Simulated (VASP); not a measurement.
Output of a VASP run:

**OSZICAR**
```
       N       E                     dE             d eps       ncg     rms          rms(c)
DAV:   1     0.738834147766E+03    0.73883E+03   -0.47450E+04  1484   0.607E+02
DAV:   2     0.126264991938E+02   -0.72621E+03   -0.69536E+03  1694   0.179E+02
DAV:   3    -0.341478896285E+02   -0.46774E+02   -0.46397E+02  1690   0.441E+01
DAV:   4    -0.351131637036E+02   -0.96527E+00   -0.96501E+00  1720   0.605E+00
DAV:   5    -0.351241704820E+02   -0.11007E-01   -0.11007E-01  1680   0.758E-01    0.165E+01
DAV:   6    -0.332445437873E+02    0.18796E+01   -0.18108E+00  1568   0.599E+00    0.138E+01
DAV:   7    -0.331633234004E+02    0.81220E-01   -0.15551E+00  1600   0.313E+00    0.172E+00
DAV:   8    -0.330707814012E+02    0.92542E-01   -0.32046E-01  1544   0.211E+00    0.182E+00
DAV:   9    -0.330707708640E+02    0.10537E-04   -0.20186E-02  1632   0.272E-01    0.136E+00
DAV:  10    -0.330706172331E+02    0.15363E-03   -0.48490E-03  1608   0.239E-01    0.698E-01
DAV:  11    -0.330687213060E+02    0.18959E-02   -0.17589E-03  1552   0.130E-01    0.290E-01
DAV:  12    -0.330686366779E+02    0.84628E-04   -0.81047E-04  1592   0.599E-02    0.589E-02
DAV:  13    -0.330686352847E+02    0.13932E-05   -0.38544E-05  1792   0.125E-02    0.482E-02
DAV:  14    -0.330686319545E+02    0.33302E-05   -0.36626E-05  1552   0.210E-02    0.374E-02
DAV:  15    -0.330686320576E+02   -0.10314E-06   -0.38635E-06  1488   0.505E-03
   1 F= -.33068632E+02 E0= -.33068632E+02  d E =-.836412E-10
```

**OUTCAR**
```
------------------------ aborting loop because EDIFF is reached ----------------------------------------
  FORCE on cell =-STRESS in cart. coord.  units (eV):
  Direction    XX          YY          ZZ          XY          YZ          ZX
  --------------------------------------------------------------------------------------
  Total        6.4694346      6.4694355      5.5898240      0.0000000     -0.0000000      0.0000000
  in kB       15.3190113     15.3190134     13.2361764      0.0000000     -0.0000000      0.0000000
  external PRESSURE =      14.6247337 kB  Pullay stress =       0.0000000 kB
  volume of cell :      676.62
      direct lattice vectors                 reciprocal lattice vectors
     4.259272000  0.000000000  0.000000000     0.234781906  0.135551388  0.000000000
    -2.129636000  3.688638000  0.000000000     0.000000000  0.271102776  0.000000000
     0.000000000  0.000000000 43.067014000     0.000000000  0.000000000  0.023219627
  FREE ENERGIE OF THE ION-ELECTRON SYSTEM (eV)
  ---------------------------------------------------
  free  energy   TOTEN  =       -33.0686320576 eV

  energy  without entropy=      -33.0686320576  energy(sigma->0) =      -33.06863206
```
(Selected blocks of OUTCAR.)

**POSCAR**
```
CdI2
1
    4.2592720000     0.0000000000     0.0000000000
   -2.1296360000     3.6886380000     0.0000000000
    0.0000000000     0.0000000000    43.0670140000
Cd I
6 12
Direct
  0.3333330000   0.6666670000   0.2500000000
  0.6666670000   0.3333330000   0.7500000000
  0.0000000000   0.0000000000   0.4167000000
  0.0000000000   0.0000000000   0.5833000000
  0.0000000000   0.0000000000   0.0834000000
  0.0000000000   0.0000000000   0.9166000000
  0.6666670000   0.3333330000   0.3771000000
  0.3333330000   0.6666670000   0.6229000000
  0.3333330000   0.6666670000   0.1231000000
  0.6666670000   0.3333330000   0.8769000000
  0.3333330000   0.6666670000   0.9564000000
  0.6666670000   0.3333330000   0.0436000000
  0.6666670000   0.3333330000   0.5437000000
  0.3333330000   0.6666670000   0.4563000000
  0.3333330000   0.6666670000   0.7897000000
  0.6666670000   0.3333330000   0.2103000000
  0.0000000000   0.0000000000   0.7104000000
  0.0000000000   0.0000000000   0.2896000000
```

### Question
Reconstruct the remaining input files.

### Answer
This is not unique; one that fits is the input of the run itself, PBE GGA, plane waves, VASP's PBE PAW potentials (set 64).

**KPOINTS**
```
K-points
0
G
 5 5 1
```

### INCAR
```
! general
SYSTEM  = CdI2
PREC    = Accurate
ENCUT   = 300
LREAL   = Auto   ! projection in real space or not
LASPH   = .TRUE.
NBANDS  = 142

! electronic loop
EDIFF   = 1E-6
NELM    = 100   ! most electronic steps
ALGO    = Normal   ! blocked Davidson
LMAXMIX = 4   ! l cut-off of mixed one-centre charges

! smearing
ISMEAR  = -1   ! Fermi-Dirac
SIGMA   = 0.05

! functional
GGA     = PE

! ions
ISIF    = 2

! output
LWAVE   = .FALSE.
LCHARG  = .FALSE.
```

POTCAR, in this order: Cd I (PBE.64 set). Program: vasp_std.

At this cut-off the stress carries a Pulay error, which pulls relaxed volumes low.

The structure comes from a computed database's CdI2 entry; how it stands against other phases isn't given here. The cell was not relaxed at this level. The run is one of a series of settings (NBANDS = 142 against the base run), some of them coarse on purpose.
